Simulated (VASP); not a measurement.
An input for Quantum ESPRESSO's pw.x (written as the equivalent of a VASP run, and not itself run):

```
&CONTROL
  calculation = 'scf'
  pseudo_dir = './pseudo'
  outdir = './out'
  tprnfor = .true.
  tstress = .true.
/
&SYSTEM
  ibrav = 0
  nat = 2
  ntyp = 2
  ecutwfc = 102
  occupations = 'smearing'
  smearing = 'fermi-dirac'
  degauss = 0.003675
  input_dft = 'pbe'
  noncolin = .true.
  lspinorb = .true.
/
&ELECTRONS
  conv_thr = 7.3e-08
  electron_maxstep = 100
/
ATOMIC_SPECIES
  Cd 112.414 Cd.upf
  S 32.060 S.upf
CELL_PARAMETERS angstrom
     0.0000000    2.9429550    2.9429550
     2.9429550    0.0000000    2.9429550
     2.9429550    2.9429550    0.0000000
ATOMIC_POSITIONS crystal
  Cd  -0.0055360  0.0024410 -0.0020800
  S    0.2555360  0.2475590  0.2520800
K_POINTS automatic
  7 7 7 0 0 0
```

**Question.** Translate this input to VASP (INCAR, KPOINTS, POSCAR, choice of POTCAR).

**Answer.** One answer among several that fit: 
**POSCAR**
```
CdS
1
    0.0000000000     2.9429550000     2.9429550000
    2.9429550000     0.0000000000     2.9429550000
    2.9429550000     2.9429550000     0.0000000000
Cd S
1 1
Direct
 -0.0055360000   0.0024410000  -0.0020800000
  0.2555360000   0.2475590000   0.2520800000
```

INCAR:
```
ALGO = Normal
EDIFF = 1E-6
ENCUT = 300
GGA = PE
GGA_COMPAT = .FALSE.
ISIF = 2
ISMEAR = -1
LASPH = .TRUE.
LCHARG = .FALSE.
LMAXMIX = 4
LNONCOLLINEAR = .TRUE.
LORBIT = 11
LREAL = .FALSE.
LSORBIT = .TRUE.
LWAVE = .FALSE.
MAGMOM = 0.0 0.0 0.0 0.0 0.0 0.0
NELM = 100
PREC = Accurate
SIGMA = 0.05
SYSTEM = CdS
```

KPOINTS:
```
Regular mesh
0
G
 7 7 7
```

POTCAR, in this order: Cd S (PBE.64 set). Program: vasp_ncl.

Limits of the translation: the potentials are each code's own (VASP's PAW set, PseudoDojo norm-conserving files, fully relativistic, in pw.x), so ENCUT and ecutwfc are chosen apart and not converted; conv_thr bounds pw.x's estimated SCF error, while EDIFF bounds the energy change between steps.

The structure comes from a computed database's CdS entry; how it stands against other phases isn't given here. The cell was not relaxed at this level, atoms are displaced from their ideal sites. The run is one of a series of settings (GGA_COMPAT = .FALSE., LNONCOLLINEAR = .TRUE., LSORBIT = .TRUE., MAGMOM = 0.0 0.0 0.0 0.0 0.0 0.0, program vasp_ncl against the base run), some of them coarse on purpose.
